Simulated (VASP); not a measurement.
The input files of a VASP run:

### INCAR
```
SYSTEM = SrO
PREC = Accurate
ENCUT = 520
EDIFF = 1E-6
NELM = 100
ALGO = Normal
LREAL = .FALSE.
LASPH = .TRUE.
ISMEAR = 0
SIGMA = 0.05
GGA = PE
LMAXMIX = 4
LWAVE = .FALSE.
LCHARG = .FALSE.
ISIF = 2
```

File POSCAR:
```
SrO
1
    0.0000000000     2.5800000000     2.5800000000
    2.5800000000     0.0000000000     2.5800000000
    2.5800000000     2.5800000000     0.0000000000
Sr O
1 1
Direct
  0.0000000000   0.0000000000   0.0000000000
  0.5000000000   0.5000000000   0.5000000000
```

File KPOINTS:
```
Automatic mesh
0
Monkhorst-Pack
7 6 3
0 0 0
```

POTCAR, in this order: Sr_sv O (PBE.64 set). Program: vasp_std.

What happens when VASP runs on this input?

There is a fault: the mesh has unequal divisions along equivalent axes and breaks the lattice's symmetry. The run ends without an error. Against the sound run, the energy per atom (σ→0) rises by 0.001 eV/atom; the pressure rises by 0.01 GPa; the band gap, read only at the mesh points, rises by 0.11 eV, mostly because this mesh misses Γ, where the valence band has its top. The bands' true gap is unchanged.

**standard output**
```
 POSCAR found type information on POSCAR SrO
 POSCAR found :  2 types and       2 ions
 Reading from existing POTCAR
 Reading from existing POTCAR
 LDA part: xc-table for (Slater+PW92), standard interpolation

 -----------------------------------------------------------------------------
|                                                                             |
|           W    W    AA    RRRRR   N    N  II  N    N   GGGG   !!!           |
|           W    W   A  A   R    R  NN   N  II  NN   N  G    G  !!!           |
|           W    W  A    A  R    R  N N  N  II  N N  N  G       !!!           |
|           W WW W  AAAAAA  RRRRR   N  N N  II  N  N N  G  GGG   !            |
|           WW  WW  A    A  R   R   N   NN  II  N   NN  G    G                |
|           W    W  A    A  R    R  N    N  II  N    N   GGGG   !!!           |
|                                                                             |
|     Your reciprocal lattice and k-lattice belong to different lattice       |
|     classes:                                                                |
|                                                                             |
|        The reciprocal lattice is body-centered cubic,                       |
|        whereas your k-lattice is triclinic.                                 |
|                                                                             |
|     Results are often still useful ...                                      |
|                                                                             |
 -----------------------------------------------------------------------------

 POSCAR, INCAR and KPOINTS ok, starting setup
 WAVECAR not read
 entering main loop
       N       E                     dE             d eps       ncg     rms          rms(c)
DAV:   1     0.780789914737E+02    0.78079E+02   -0.87557E+03  1512   0.130E+03
DAV:   2    -0.106231035291E+02   -0.88702E+02   -0.81680E+02  2096   0.250E+02
DAV:   3    -0.141614389316E+02   -0.35383E+01   -0.35170E+01  2004   0.493E+01
DAV:   4    -0.142476617426E+02   -0.86223E-01   -0.86188E-01  2072   0.690E+00
DAV:   5    -0.142489380885E+02   -0.12763E-02   -0.12763E-02  2044   0.685E-01    0.165E+01
DAV:   6    -0.121607845705E+02    0.20882E+01   -0.10629E+01  1808   0.243E+01    0.198E+01
DAV:   7    -0.120514519476E+02    0.10933E+00   -0.59704E-01  1928   0.681E+00    0.113E+01
DAV:   8    -0.120439904326E+02    0.74615E-02   -0.13823E-01  1624   0.413E+00    0.848E-01
DAV:   9    -0.120443542575E+02   -0.36382E-03   -0.14327E-02  2060   0.102E+00    0.213E-01
DAV:  10    -0.120450402795E+02   -0.68602E-03   -0.12823E-03  1608   0.370E-01    0.537E-02
DAV:  11    -0.120451567730E+02   -0.11649E-03   -0.22780E-04  1840   0.129E-01    0.471E-02
DAV:  12    -0.120451669637E+02   -0.10191E-04   -0.26645E-05  1784   0.526E-02    0.154E-02
DAV:  13    -0.120451670429E+02   -0.79145E-07   -0.42265E-06  1868   0.222E-02
   1 F= -.12045167E+02 E0= -.12045167E+02  d E =-.349086E-16
```

OUTCAR:
```
------------------------ aborting loop because EDIFF is reached ----------------------------------------
  FORCE on cell =-STRESS in cart. coord.  units (eV):
  Direction    XX          YY          ZZ          XY          YZ          ZX
  --------------------------------------------------------------------------------------
  Total        0.5065258      0.5065258      0.5065258     -0.0000000     -0.0000000      0.0000000
  in kB       23.6277870     23.6277870     23.6277870     -0.0000000     -0.0000000      0.0000000
  external PRESSURE =      23.6277870 kB  Pullay stress =       0.0000000 kB
  volume of cell :       34.35
      direct lattice vectors                 reciprocal lattice vectors
     0.000000000  2.580000000  2.580000000    -0.193798450  0.193798450  0.193798450
     2.580000000  0.000000000  2.580000000     0.193798450 -0.193798450  0.193798450
     2.580000000  2.580000000  0.000000000     0.193798450  0.193798450 -0.193798450
  FREE ENERGIE OF THE ION-ELECTRON SYSTEM (eV)
  ---------------------------------------------------
  free  energy   TOTEN  =       -12.0451670429 eV

  energy  without entropy=      -12.0451670429  energy(sigma->0) =      -12.04516704
```
(Selected blocks of OUTCAR.)

To mend it, correct KPOINTS.
KPOINTS:
```
Automatic mesh
0
Gamma
7 7 7
0 0 0
```
The mended run (PBE GGA, plane waves, VASP's PBE PAW potentials (set 64)) converges, and its OSZICAR ends with
```
   1 F= -.12047999E+02 E0= -.12047999E+02  d E =-.129419E-10
```

The compound is SrO in the rock salt structure. The cell was not relaxed at this level.
